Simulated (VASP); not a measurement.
# ThS (P4/nmm) in VASP: notebook

Runs on ThS. Level: PBEsol. Tasks: single point, relaxation of shape and atoms at fixed volume.

All numbers are computed with VASP 6.6.1; they aren't measurements. Logs are shortened: lines on timing, memory, paths and dates and some standing lists are left out, and cuts for length are marked.

## Step 1: The cell of the first run

It takes space group P4/nmm (No. 129, tetragonal). The conventional cell has a = 4.753 Å, b = 4.753 Å, c = 5.989 Å, α = 90.00°, β = 90.00°, γ = 90.00°. Th (site symmetry 4mm) has 4 S at 2.77 Å within 3.6 Å. S (site symmetry -4m2) has 4 Th at 2.77 Å and 4 S at 3.36 Å within 3.6 Å.

## Step 2: Single point, PBEsol

The input, INCAR:

```
ALGO = Normal ; EDIFF = 1E-6
ENCUT = 520 ; GGA = PS
ISIF = 2 ; ISMEAR = 0
LASPH = T ; LCHARG = F
LREAL = F ; LWAVE = F
NBANDS = 26 ; NELM = 100
PREC = Accurate ; SIGMA = 0.05
```

The input, KPOINTS:

```
k-points
0
Gamma
  4 4 4
```

The input, POSCAR:

```
ThS
1.0
    4.7527428346      0.0000000000      0.0000000000
    0.0000000000      4.7527428346      0.0000000000
    0.0000000000      0.0000000000      5.9888515840
Th S
2 2
Direct
    0.5000000000      0.0000000000      0.2368000000
    0.0000000000      0.5000000000      0.7632000000
    0.0000000000      0.0000000000      0.0000000000
    0.5000000000      0.5000000000      0.0000000000
```

Potentials or basis: VASP PAW PBE potentials, release 64 (Th, S).

Started as:

```console
$ cat potpaw_PBE.64/Th/POTCAR potpaw_PBE.64/S/POTCAR > POTCAR
$ mpirun -np 1 vasp_std > vasp.out
```

OUTCAR:

```text
EDIFF = 1E-6
   ENCUT = 520
   GGA = PS
   ISIF = 2
   ISMEAR = 0
   LASPH = T
   LREAL = F
   NELM = 100
   PREC = Accurate

 ion  position               nearest neighbor table
   1  0.500  0.000  0.237-   3 2.77   4 2.77   4 2.77   3 2.77
   2  0.000  0.500  0.763-   3 2.77   4 2.77   3 2.77   4 2.77
   3  0.000  0.000  0.000-   1 2.77   2 2.77   2 2.77   1 2.77
   4  0.500  0.500  0.000-   1 2.77   2 2.77   1 2.77   2 2.77

  LATTYP: Found a simple tetragonal cell.
 ALAT       =     4.7527428346
 C/A-ratio  =     1.2600832388

  Lattice vectors:

 A1 = (   4.7527428346,   0.0000000000,   0.0000000000)
 A2 = (   0.0000000000,   4.7527428346,   0.0000000000)
 A3 = (   0.0000000000,   0.0000000000,   5.9888515840)

Analysis of symmetry for initial positions (statically):
=====================================================================
 Subroutine PRICEL returns:
 Original cell was already a primitive cell.

 Routine SETGRP: Setting up the symmetry group for a
 simple tetragonal supercell.

 Subroutine GETGRP returns: Found 16 space group operations
 (whereof  8 operations were pure point group operations)
 out of a pool of 16 trial point group operations.

The static configuration has the point symmetry D_2d.
 The point group associated with its full space group is D_4h.

Analysis of symmetry for dynamics (positions and initial velocities):
=====================================================================
 Subroutine PRICEL returns:
 Original cell was already a primitive cell.

 Routine SETGRP: Setting up the symmetry group for a
 simple tetragonal supercell.

 Subroutine GETGRP returns: Found 16 space group operations
 (whereof  8 operations were pure point group operations)
 out of a pool of 16 trial point group operations.

The dynamic configuration has the point symmetry D_2d.
 The point group associated with its full space group is D_4h.

 Subroutine INISYM returns: Found 16 space group operations
 (whereof  8 operations are pure point group operations),
 and found     1 'primitive' translations

----------------------------------------------------------------------------------------

                                     Primitive cell

  volume of cell :     135.2796

  direct lattice vectors                    reciprocal lattice vectors
     4.752742835  0.000000000  0.000000000     0.210404820  0.000000000  0.000000000
     0.000000000  4.752742835  0.000000000     0.000000000  0.210404820  0.000000000
     0.000000000  0.000000000  5.988851584     0.000000000  0.000000000  0.166976921

  length of vectors
     4.752742835  4.752742835  5.988851584     0.210404820  0.210404820  0.166976921

  position of ions in fractional coordinates (direct lattice)
     0.500000000  0.000000000  0.236800000
     0.000000000  0.500000000  0.763200000
     0.000000000  0.000000000  0.000000000
     0.500000000  0.500000000  0.000000000

  ion indices of the primitive-cell ions
   primitive index   ion index
                 1           1
                 2           2
                 3           3
                 4           4

----------------------------------------------------------------------------------------

 KPOINTS: k-points

Automatic generation of k-mesh.
 Grid dimensions read from file:
 generate k-points for:    4    4    4

 Generating k-lattice:

  Cartesian coordinates                     Fractional coordinates (reciprocal lattice)
     0.052601205  0.000000000  0.000000000     0.250000000  0.000000000  0.000000000
     0.000000000  0.052601205  0.000000000     0.000000000  0.250000000  0.000000000
     0.000000000  0.000000000  0.041744230     0.000000000  0.000000000  0.250000000

  Length of vectors
     0.052601205  0.052601205  0.041744230

  Shift w.r.t. Gamma in fractional coordinates (k-lattice)
     0.000000000  0.000000000  0.000000000

 Subroutine IBZKPT returns following result:
 ===========================================

 Found     18 irreducible k-points:

 Following reciprocal coordinates:
            Coordinates               Weight
  0.000000  0.000000  0.000000      1.000000
  0.250000  0.000000  0.000000      4.000000
  0.500000  0.000000  0.000000      2.000000
  0.250000  0.250000  0.000000      4.000000
  0.500000  0.250000  0.000000      4.000000
  0.500000  0.500000  0.000000      1.000000
[... 10 lines left out ...]
  0.500000  0.250000  0.500000      4.000000
  0.500000  0.500000  0.500000      1.000000
   k-points           NKPTS =     18   k-points in BZ     NKDIM =     18   number of bands    NBANDS=     26
   number of dos      NEDOS =    301   number of ions     NIONS =      4
   total plane-waves  NPLWV =  62208
   dimension x,y,z NGX =    36 NGY =   36 NGZ =   48
   dimension x,y,z NGXF=    72 NGYF=   72 NGZF=   96
   ions per type =               2   2
   NGX,Y,Z   is equivalent  to a cutoff of  12.59, 12.59, 13.32 a.u.
   NGXF,Y,Z  is equivalent  to a cutoff of  25.18, 25.18, 26.65 a.u.
 SYSTEM =  unknown system
   PREC   = accura    normal or accurate (medium, high low for compatibility)
   ISTART =      0    job   : 0-new  1-cont  2-samecut
   ICHARG =      2    charge: 1-file 2-atom 10-const
   ISPIN  =      1    spin polarized calculation?
   LNONCOLLINEAR =      F non collinear calculations
   LSORBIT =      F    spin-orbit coupling
   LASPH  =      T    aspherical Exc in radial PAW
   ENCUT  =  520.0 eV  38.22 Ry    6.18 a.u.   8.84  8.84 11.14*2*pi/ulx,y,z
   NELM   =    100;   NELMIN=  2; NELMDL= -5     # of ELM steps
   EDIFF  = 0.1E-05   stopping-criterion for ELM
   LREAL  =      F    real-space projection
   EDIFFG = 0.1E-04   stopping-criterion for IOM
   NSW    =      0    number of steps for IOM
   IBRION =     -1    ionic relax: 0-MD 1-quasi-New 2-CG
   NFREE  =      0    steps in history (QN), initial steepest desc. (CG)
   ISIF   =      2    stress and relaxation
   ISYM   =      2    0-nonsym 1-usesym 2-fastsym
   POTIM  = 0.5000    time-step for ionic-motion
   TEBEG  =    0.0;   TEEND  =   0.0 temperature during run
   PSTRESS=    0.0 pullay stress
   NELECT =      36.0000    total number of electrons
   NUPDOWN=      -1.0000    fix difference up-down
   EMIN   =  10.00;   EMAX   =-10.00  energy-range for DOS
   EFERMI =   0.00;   METHOD = LEGACY
   ISMEAR =     0;   SIGMA  =   0.05  broadening in eV -4-tet -1-fermi 0-gaus
   EFERMI_NEDOS =   21; number of points for ismear=-14 and -15
   IALGO  =     38    algorithm
   IMIX   =      4    mixing-type and parameters
     AMIX     =   0.40;   BMIX     =  1.00
     AMIX_MAG =   1.60;   BMIX_MAG =  1.00
  volume/ion in A,a.u.               =      33.82       228.23
  Fermi-wavevector in a.u.,A,eV,Ry     =   1.053008  1.989896 15.086487  1.108826
  Thomas-Fermi vector in A             =   2.188113
   LORBIT       =      0    0 simple, 1 ext, 2 COOP (PROOUT), +10 PAW based schemes
   GGA     = PS    functional components
   LHFCALC =     F    Hartree Fock is set to
   AEXX    =    0.0000 exact exchange contribution
   IVDW    =     0    specifies the selected vdW correction
   LEPSILON=     F    determine dielectric tensor
   LRPA    =     F    only Hartree local field effects (RPA)
 non-spin polarized calculation
 Gauss-broadening in eV      SIGMA  =   0.05
  energy-cutoff  :      520.00
  volume of cell :      135.28
 maximum number of plane-waves:      3712
 NGX is ok and might be reduce to    36
   NGX = 17   NGY = 17   NGZ = 23

 number of electron      36.0000000 magnetization

 Free energy of the ion-electron system (eV)
  ---------------------------------------------------
  ext. energy  EPLUGINS =         0.00000000
  ---------------------------------------------------
  free energy    TOTEN  =       -28.97235552 eV

  energy without entropy =      -28.96278931  energy(sigma->0) =      -28.96757241

 E-fermi :   4.9929     XC(G=0):  -9.2321

 val. band max:        4.9898340880   @ k =   0.5000   0.2500   0.0000
 cond. band min:       5.1167676297   @ k =   0.0000   0.0000   0.5000
 fundamental gap:      0.1269335418
 Fermi energy:         4.9929119742

 k-point     1 :       0.0000    0.0000    0.0000
  band No.  band energies     occupation
      1     -35.5840      2.00000
      2     -35.5648      2.00000
      3     -13.9482      2.00000
      4     -13.6247      2.00000
      5     -13.6247      2.00000
      6     -13.4236      2.00000
[... 18 lines left out ...]
     25       6.4479      0.00000
     26       6.4816      0.00000

 k-point     2 :       0.2500    0.0000    0.0000
  band No.  band energies     occupation
      1     -35.5800      2.00000
      2     -35.5664      2.00000
      3     -13.9538      2.00000
      4     -13.7757      2.00000
      5     -13.5907      2.00000
      6     -13.4797      2.00000
[... 18 lines left out ...]
     25       6.3344      0.00000
     26       6.5306      0.00000

 k-point     3 :       0.5000    0.0000    0.0000
  band No.  band energies     occupation
      1     -35.5720      2.00000
      2     -35.5720      2.00000
      3     -13.9506      2.00000
      4     -13.9506      2.00000
      5     -13.5149      2.00000
      6     -13.5149      2.00000
[... 18 lines left out ...]
     25       6.3652      0.00000
     26       6.3685      0.00000

 k-point     4 :       0.2500    0.2500    0.0000
  band No.  band energies     occupation
      1     -35.5769      2.00000
      2     -35.5672      2.00000
      3     -13.9933      2.00000
      4     -13.8894      2.00000
      5     -13.5834      2.00000
      6     -13.5112      2.00000
[... 18 lines left out ...]
     25       6.3805      0.00000
     26       6.4472      0.00000
[... 322 lines left out ...]
      1     -35.5747      2.00000
      2     -35.5693      2.00000
      3     -14.0214      2.00000
      4     -13.8460      2.00000
      5     -13.6377      2.00000
      6     -13.5115      2.00000
[... 18 lines left out ...]
     25       6.1594      0.00000
     26       6.2689      0.00000

 k-point    17 :       0.5000    0.2500    0.5000
  band No.  band energies     occupation
      1     -35.5708      2.00000
      2     -35.5708      2.00000
      3     -14.0263      2.00000
      4     -14.0263      2.00000
      5     -13.5691      2.00000
      6     -13.5691      2.00000
[... 18 lines left out ...]
     25       6.3377      0.00000
     26       6.3384      0.00000

 k-point    18 :       0.5000    0.5000    0.5000
  band No.  band energies     occupation
      1     -35.5697      2.00000
      2     -35.5697      2.00000
      3     -14.0737      2.00000
      4     -14.0737      2.00000
      5     -13.5600      2.00000
      6     -13.5600      2.00000
[... 18 lines left out ...]
     25       6.3097      0.00000
     26       6.3097      0.00000

------------------------ aborting loop because EDIFF is reached ----------------------------------------

  FORCE on cell =-STRESS in cart. coord.  units (eV):
  Direction    XX          YY          ZZ          XY          YZ          ZX
  --------------------------------------------------------------------------------------
  -------------------------------------------------------------------------------------
  Total       -3.1464655     -3.1464655     -3.2699204      0.0000000      0.0000000      0.0000000
  in kB      -37.2650213    -37.2650213    -38.7271541      0.0000000      0.0000000      0.0000000
  external PRESSURE =     -37.7523989 kB  Pullay stress =       0.0000000 kB

 VOLUME and BASIS-vectors are now :
 -----------------------------------------------------------------------------
  energy-cutoff  :      520.00
  volume of cell :      135.28
      direct lattice vectors                 reciprocal lattice vectors
     4.752742835  0.000000000  0.000000000     0.210404820  0.000000000  0.000000000
     0.000000000  4.752742835  0.000000000     0.000000000  0.210404820  0.000000000
     0.000000000  0.000000000  5.988851584     0.000000000  0.000000000  0.166976921

 POSITION                                       TOTAL-FORCE (eV/Angst)
 -----------------------------------------------------------------------------------
      2.37637      0.00000      1.41816         0.000000      0.000000      0.182555
      0.00000      2.37637      4.57069         0.000000     -0.000000     -0.182555
      0.00000      0.00000      0.00000         0.000000      0.000000      0.000000
      2.37637      2.37637      0.00000         0.000000     -0.000000      0.000000
 -----------------------------------------------------------------------------------
    total drift:                                0.000000      0.000000     -0.000000

  FREE ENERGIE OF THE ION-ELECTRON SYSTEM (eV)
  ---------------------------------------------------
  free  energy   TOTEN  =       -28.9723555228 eV

  energy  without entropy=      -28.9627893061  energy(sigma->0) =      -28.96757241
```

Run time: 29 s. Hardware: 1 thread of Intel Xeon 6975P-C (Granite Rapids), shared host; peak memory 0.26 GiB.

What came out:

| Quantity | Value |
| --- | --- |
| Free energy | -28.9724 eV |
| Pressure | -3.8 GPa |
| Largest force | 0.183 eV/Å |
| Band gap on the k mesh | zero (bands 18 and 19 overlap by 0.57 eV) |

Forces on the atoms (eV/Å):
```
Th   0.000  0.000  0.183
Th   0.000  0.000 -0.183
S    0.000  0.000  0.000
S    0.000  0.000  0.000
```

Stress tensor (GPa, compression positive):
```
-3.73  0.00  0.00
 0.00 -3.73  0.00
 0.00  0.00 -3.87
```

Caveat: the cell stands under tension; the PAW data sets were made with another functional, which shifts forces and pressure a little; spin-orbit coupling is left out, which moves the levels of the heavy elements.

## Step 3: Single point, PBEsol

This run uses another cell than the first one, of 30.08 Å³/atom.

The input, INCAR:

```
  ALGO = Normal
  EDIFF = 1E-6
  ENCUT = 520
  GGA = PS
  ISIF = 2
  ISMEAR = 0
  LASPH = T
  LCHARG = T
  LELF = T
  LREAL = F
  LVHAR = T
  LWAVE = F
  NBANDS = 26
  NELM = 100
  PREC = Accurate
  SIGMA = 0.05
```

The input, KPOINTS:

```
k-points
0
Gamma
  8 8 6
```

The input, POSCAR:

```
ThS
1.0
    4.5698055626      0.0000000000      0.0000000000
    0.0000000000      4.5698055626      0.0000000000
    0.0000000000      0.0000000000      5.7618728888
Th S
2 2
Direct
    0.5000000000      0.0000000000      0.2635792574
    0.0000000000      0.5000000000      0.7364207426
    0.0000000000      0.0000000000      0.0000000000
    0.5000000000      0.5000000000      0.0000000000
```

Potentials or basis: VASP PAW PBE potentials, release 64 (Th, S).

Started as:

```console
$ cat potpaw_PBE.64/Th/POTCAR potpaw_PBE.64/S/POTCAR > POTCAR
$ mpirun -np 1 vasp_std > vasp.out
```

OUTCAR:

```text
EDIFF = 1E-6
   ENCUT = 520
   GGA = PS
   ISIF = 2
   ISMEAR = 0
   LASPH = T
   LREAL = F
   NELM = 100
   PREC = Accurate

 ion  position               nearest neighbor table
   1  0.500  0.000  0.264-   3 2.74   4 2.74   4 2.74   3 2.74
   2  0.000  0.500  0.736-   3 2.74   4 2.74   3 2.74   4 2.74
   3  0.000  0.000  0.000-   1 2.74   2 2.74   2 2.74   1 2.74
   4  0.500  0.500  0.000-   1 2.74   2 2.74   1 2.74   2 2.74

  LATTYP: Found a simple tetragonal cell.
[... 204 lines left out ...]
      6     -12.1853      2.00000
[... 685 lines left out ...]
     25       7.5257      0.00000
     26       7.5257      0.00000

 [... further k-points ...]
[... 5 lines left out ...]
  --------------------------------------------------------------------------------------
  -------------------------------------------------------------------------------------
  Total       -0.1369733     -0.1369733      0.0362346      0.0000000      0.0000000      0.0000000
  in kB       -1.8238427     -1.8238427      0.4824748      0.0000000      0.0000000      0.0000000
  external PRESSURE =      -1.0550702 kB  Pullay stress =       0.0000000 kB

 VOLUME and BASIS-vectors are now :
 -----------------------------------------------------------------------------
  energy-cutoff  :      520.00
  volume of cell :      120.33
      direct lattice vectors                 reciprocal lattice vectors
     4.569805563  0.000000000  0.000000000     0.218827691  0.000000000  0.000000000
     0.000000000  4.569805563  0.000000000     0.000000000  0.218827691  0.000000000
     0.000000000  0.000000000  5.761872889     0.000000000  0.000000000  0.173554679

 POSITION                                       TOTAL-FORCE (eV/Angst)
 -----------------------------------------------------------------------------------
      2.28490      0.00000      1.51871        -0.000000      0.000000      0.031187
      0.00000      2.28490      4.24316         0.000000     -0.000000     -0.031187
      0.00000      0.00000      0.00000         0.000000     -0.000000      0.000000
      2.28490      2.28490      0.00000         0.000000      0.000000      0.000000
 -----------------------------------------------------------------------------------
    total drift:                                0.000000      0.000000      0.000000

  FREE ENERGIE OF THE ION-ELECTRON SYSTEM (eV)
  ---------------------------------------------------
  free  energy   TOTEN  =       -29.1940630489 eV

  energy  without entropy=      -29.1882525617  energy(sigma->0) =      -29.19115781
```

OSZICAR:

```text
N       E                     dE             d eps       ncg     rms          rms(c)
DAV:   1     0.376388089775E+03    0.37639E+03   -0.14667E+04  3120   0.124E+03
DAV:   2     0.252237544048E+02   -0.35116E+03   -0.34462E+03  3944   0.315E+02
DAV:   3    -0.278773558187E+02   -0.53101E+02   -0.52543E+02  4666   0.116E+02
DAV:   4    -0.317658302239E+02   -0.38885E+01   -0.38688E+01  5504   0.273E+01
DAV:   5    -0.318817543506E+02   -0.11592E+00   -0.11583E+00  4896   0.510E+00    0.427E+01
DAV:   6    -0.292393288598E+02    0.26424E+01   -0.86911E+00  4324   0.138E+01    0.292E+01
DAV:   7    -0.294092706544E+02   -0.16994E+00   -0.69612E+00  5008   0.119E+01    0.112E+01
DAV:   8    -0.292342901771E+02    0.17498E+00   -0.36399E+00  4644   0.864E+00    0.208E+00
DAV:   9    -0.291989697898E+02    0.35320E-01   -0.47070E-01  4402   0.306E+00    0.200E+00
DAV:  10    -0.291943091747E+02    0.46606E-02   -0.29303E-02  4754   0.104E+00    0.204E+00
DAV:  11    -0.291942459881E+02    0.63187E-04   -0.22952E-03  4478   0.230E-01    0.129E+00
DAV:  12    -0.291940917167E+02    0.15427E-03   -0.49132E-04  5296   0.904E-02    0.573E-01
DAV:  13    -0.291940674807E+02    0.24236E-04   -0.11207E-04  5294   0.493E-02    0.108E-01
DAV:  14    -0.291940633138E+02    0.41668E-05   -0.14788E-05  4180   0.163E-02    0.754E-02
DAV:  15    -0.291940630489E+02    0.26494E-06   -0.51524E-06  4030   0.101E-02
   1 F= -.29194063E+02 E0= -.29191158E+02  d E =-.581049E-02
```

It took 77 s on 1 thread of Intel Xeon 6975P-C (Granite Rapids), shared host; peak memory 0.36 GiB.

Results:

* Free energy: -29.1941 eV
* Pressure: -0.1 GPa
* Largest force: 0.031 eV/Å
* Band gap on the k mesh: zero (bands 18 and 19 overlap by 0.70 eV)

Forces in eV/Å, atoms in the order of the input:
```
Th   0.000  0.000  0.031
Th   0.000  0.000 -0.031
S    0.000  0.000  0.000
S    0.000  0.000  0.000
```

Stress tensor (GPa, compression positive):
```
-0.18  0.00  0.00
 0.00 -0.18  0.00
 0.00  0.00  0.05
```

Levels at points of the mesh, in eV from the Fermi level:
```
           k point  band 16  band 17  band 18  band 19  band 20  band 21
(0.00, 0.00, 0.00)    -2.80    -1.55    -0.05     0.23     0.59     1.00
(0.50, 0.00, 0.00)    -4.08    -0.75    -0.75     0.55     0.55     0.55
(0.50, 0.50, 0.00)    -2.95    -0.45    -0.45     0.21     0.21     1.30
(0.00, 0.00, 0.50)    -3.03    -0.51    -0.31     0.27     0.70     1.42
(0.50, 0.00, 0.50)    -4.02    -0.13    -0.13     0.65     0.65     1.18
(0.50, 0.50, 0.50)    -2.95    -0.64    -0.64    -0.42    -0.42     0.90
```

Caveat: the PAW data sets were made with another functional, which shifts forces and pressure a little; spin-orbit coupling is left out, which moves the levels of the heavy elements.

(Continued in part 2 of 2.)

The gap in the log of VASP goes by the Fermi energy; the results here count the filled bands.